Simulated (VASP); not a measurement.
S on the Si site in a 216-atom supercell of Si (diamond). Method: PBE GGA, VASP's PBE PAW potentials (set 64) (plane waves; VASP). Settings: PREC = Normal, LREAL = Auto, EDIFF = 1E-5, 400 eV cut-off, 1×1×1 Γ-centred mesh, Gaussian smearing of 0.050 eV, potentials Si S.

The supercell is sampled at Γ alone, which is coarse: total energies, pressure and levels can be off, energies of defects by several tenths of an eV.

The cell is small, and no image-charge or alignment corrections are applied, so charged states are rough. Cells without a magnetic element ran without spin where the electron count is even or the host is a metal, so triplet states are missed.

| charge q | E(defect, q) − E(host) (eV) |
|---|---|
| +1 | -3.691 |
| 0 | 2.287 |

In the host supercell the valence-band maximum lies at 5.628 eV and the gap is 0.75 eV.

Task: Where do the levels between neighbouring charge states lie, counted from the valence-band maximum?

Result: With ε(q/q−1) = E(q−1) − E(q) − E_VBM: ε(+1/0) = 0.35 eV, inside the gap. Further states are not part of this set, so this doesn't settle which are stable.

Runs of the series that failed, ran out of time, didn't relax or are held back are left out.

In the +1 cell the total moment is held at 1 μB (NUPDOWN = 1), one unpaired electron; the neutral cell ran without spin.
